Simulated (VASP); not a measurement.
Method: PBE GGA with D3 dispersion (zero damping), VASP's PBE PAW potentials (set 64) (plane waves; VASP).

VASP input:

INCAR:
```
! general
SYSTEM  = Yb
PREC    = Accurate
ENCUT   = 520
LREAL   = F   ! projection in real space or not
LASPH   = T

! electronic loop
EDIFF   = 1E-7   ! SCF stop (eV)
NELM    = 100
ALGO    = Normal
LMAXMIX = 6   ! l cut-off of mixed one-centre charges

! smearing
ISMEAR  = -5   ! tetrahedra, Bloechl

! functional
GGA     = PE   ! PBE
IVDW    = 11   ! D3, zero damping

! ions
ISIF    = 2

! output
LWAVE   = F
LCHARG  = T
LORBIT  = 11
NEDOS   = 601   ! DOS grid
```

### POSCAR
```
Yb
1
    0.0000000000     2.6490710216     2.6490710216
    2.6490710216     0.0000000000     2.6490710216
    2.6490710216     2.6490710216     0.0000000000
Yb
1
Direct
  0.0000000000   0.0000000000   0.0000000000
```

KPOINTS:
```
Automatic mesh
0
Gamma
10 10 10
0 0 0
```

POTCAR, in this order: Yb_2 (PBE.64 set). Program: vasp_std.

The potential describes divalent Yb, with its filled, non-magnetic 4f shell frozen in the core, so the 4f levels are missing from the bands.

Problem. Predict the energy per atom (σ→0), dispersion energy.

Solution. 
The energy per atom (σ→0) comes out as -1.719 eV/atom and the dispersion energy is -25.6 kJ/mol.

### OSZICAR
```
...
DAV:   5    -0.144001735619E+01   -0.20135E-06   -0.20135E-06  1032   0.701E-03    0.824E+00
DAV:   6    -0.144890511769E+01   -0.88878E-02   -0.10233E-03   952   0.302E-01    0.493E+00
DAV:   7    -0.145396943806E+01   -0.50643E-02   -0.22254E-03   928   0.465E-01    0.481E-02
DAV:   8    -0.145396402967E+01    0.54084E-05   -0.45107E-05   872   0.668E-02    0.180E-02
DAV:   9    -0.145396476869E+01   -0.73902E-06   -0.61004E-06   992   0.245E-02    0.311E-03
DAV:  10    -0.145396401516E+01    0.75353E-06   -0.17589E-06   784   0.106E-02    0.232E-03
DAV:  11    -0.145396408296E+01   -0.67793E-07   -0.74998E-08   680   0.249E-03
   1 F= -.17192190E+01 E0= -.17192190E+01  d E =0.000000E+00
```

The compound is Yb in the fcc structure. It was relaxed first, which changed the volume by -10 %.
